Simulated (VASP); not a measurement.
Computed with PBEsol GGA with spin-orbit coupling, VASP's PBE PAW potentials (set 64) (plane waves; VASP 6.6.1).

The input files of a VASP run:

File KPOINTS_OPT:
```
k-points along high-symmetry lines
5
Line-mode
Reciprocal
  0.000000   0.000000   0.000000 ! GAMMA
 -0.500000   0.500000   0.000000 ! Y

 -0.500000   0.500000   0.000000 ! Y
 -0.285801   0.714199   0.000000 ! C_0

  0.285801   0.285801   0.000000 ! SIGMA_0
  0.000000   0.000000   0.000000 ! GAMMA

  0.000000   0.000000   0.000000 ! GAMMA
  0.000000   0.000000   0.500000 ! Z

  0.000000   0.000000   0.500000 ! Z
  0.285801   0.285801   0.500000 ! A_0

 -0.285801   0.714199   0.500000 ! E_0
 -0.500000   0.500000   0.500000 ! T

 -0.500000   0.500000   0.500000 ! T
 -0.500000   0.500000   0.000000 ! Y

  0.000000   0.000000   0.000000 ! GAMMA
  0.000000   0.500000   0.000000 ! S

  0.000000   0.500000   0.000000 ! S
  0.000000   0.500000   0.500000 ! R

  0.000000   0.500000   0.500000 ! R
  0.000000   0.000000   0.500000 ! Z

  0.000000   0.000000   0.500000 ! Z
 -0.500000   0.500000   0.500000 ! T
```

**POSCAR**
```
CrB
4.1474930
  0.3485613718  -0.9372859605   0.0000000000
  0.3485613718   0.9372859605   0.0000000000
  0.0000000000   0.0000000000   0.6976768426
Cr B
2 2
Cart
  0.3485613718  -0.6645376065   0.1744192107
  0.3485613718   0.6645376065   0.5232576320
  0.3485613718  -0.1223153706   0.1744192107
  0.3485613718   0.1223153706   0.5232576320
```

**KPOINTS**
```
Automatic mesh
0
gamma
 10 10 10
0 0 0
```

INCAR:
```
# general
SYSTEM     = CrB
PREC       = Accurate
ENCUT      = 520   # plane-wave cut-off (eV)
LREAL      = .FALSE.
LASPH      = .TRUE.

# electronic loop
EDIFF      = 1E-6   # SCF stop (eV)
NELM       = 100
ALGO       = Normal   # blocked Davidson
LMAXMIX    = 4   # l cut-off of mixed one-centre charges

# smearing
ISMEAR     = 0   # Gaussian
SIGMA      = 0.05

# functional
GGA        = PS
GGA_COMPAT = .FALSE.

# spin
MAGMOM     = 0 0 0 0 0 0 0 0 0 0 0 0
LSORBIT    = .TRUE.

# output
LWAVE      = .FALSE.
LCHARG     = .FALSE.
```

POTCAR, in this order: Cr_pv B (PBE.64 set). Program: vasp_ncl.

The resulting files:

**OSZICAR**
```
       N       E                     dE             d eps       ncg     rms          rms(c)
DAV:   1     0.365778901376E+03    0.36578E+03   -0.16335E+04 14144   0.188E+03
DAV:   2    -0.143803619900E+02   -0.38016E+03   -0.36882E+03 14156   0.564E+02
DAV:   3    -0.452149394157E+02   -0.30835E+02   -0.29821E+02 17902   0.163E+02
DAV:   4    -0.460972766861E+02   -0.88234E+00   -0.86398E+00 17486   0.262E+01
DAV:   5    -0.461160126854E+02   -0.18736E-01   -0.18695E-01 18720   0.374E+00    0.332E+01
DAV:   6    -0.390800927735E+02    0.70359E+01   -0.12542E+02 16826   0.105E+02    0.120E+01
DAV:   7    -0.369316785772E+02    0.21484E+01   -0.20024E+01 16238   0.472E+01    0.353E+00
DAV:   8    -0.369056583993E+02    0.26020E-01   -0.59338E-01 15736   0.639E+00    0.144E+00
DAV:   9    -0.368937865366E+02    0.11872E-01   -0.83506E-02 18034   0.207E+00    0.457E-01
DAV:  10    -0.368917464029E+02    0.20401E-02   -0.11767E-02 17096   0.127E+00    0.967E-02
DAV:  11    -0.368917820882E+02   -0.35685E-04   -0.29360E-04 18490   0.160E-01    0.311E-02
DAV:  12    -0.368917811439E+02    0.94426E-06   -0.57253E-05 18288   0.754E-02    0.152E-02
DAV:  13    -0.368917787875E+02    0.23564E-05   -0.12713E-05 15910   0.348E-02    0.332E-03
DAV:  14    -0.368917785219E+02    0.26569E-06   -0.61073E-07  8238   0.905E-03
   1 F= -.36891779E+02 E0= -.36890566E+02  d E =-.242512E-02  mag=    -0.0000    -0.0000     0.0000
       N       E                     dE             ncg
```

### OUTCAR
```
------------------------ aborting loop because EDIFF is reached ----------------------------------------
  FORCE on cell =-STRESS in cart. coord.  units (eV):
  Direction    XX          YY          ZZ          XY          YZ          ZX
  --------------------------------------------------------------------------------------
  Total        0.0144988      0.0213894      0.0122610      0.0000000      0.0000000      0.0000000
  in kB        0.7142477      1.0536992      0.6040101      0.0000000      0.0000000      0.0000000
  external PRESSURE =       0.7906523 kB  Pullay stress =       0.0000000 kB
  volume of cell :       32.52
      direct lattice vectors                 reciprocal lattice vectors
     1.445655850 -3.887386960  0.000000000     0.345863782 -0.128621103  0.000000000
     1.445655850  3.887386960  0.000000000     0.345863782  0.128621103  0.000000000
     0.000000000  0.000000000  2.893609821     0.000000000  0.000000000  0.345589095
 POSITION                                       TOTAL-FORCE (eV/Angst)
 -----------------------------------------------------------------------------------
      1.44566     -2.75617      0.72340         0.000000      0.003011     -0.000000
      1.44566      2.75617      2.17021         0.000000     -0.003011      0.000000
      1.44566     -0.50730      0.72340         0.000000      0.001582     -0.000000
      1.44566      0.50730      2.17021         0.000000     -0.001582      0.000000
 -----------------------------------------------------------------------------------
    total drift:                                0.000000      0.000000     -0.000000
  FREE ENERGIE OF THE ION-ELECTRON SYSTEM (eV)
  ---------------------------------------------------
  free  energy   TOTEN  =       -36.8917785219 eV

  energy  without entropy=      -36.8893534005  energy(sigma->0) =      -36.89056596

 Ion:    1  E_soc:     -0.0214023

 Ion:    2  E_soc:     -0.0214023

 Ion:    3  E_soc:     -0.0000141

 Ion:    4  E_soc:     -0.0000141
```
(Selected blocks of OUTCAR.)

The compound is CrB in the sg63 structure. It was relaxed first, which changed the volume by -5 %.
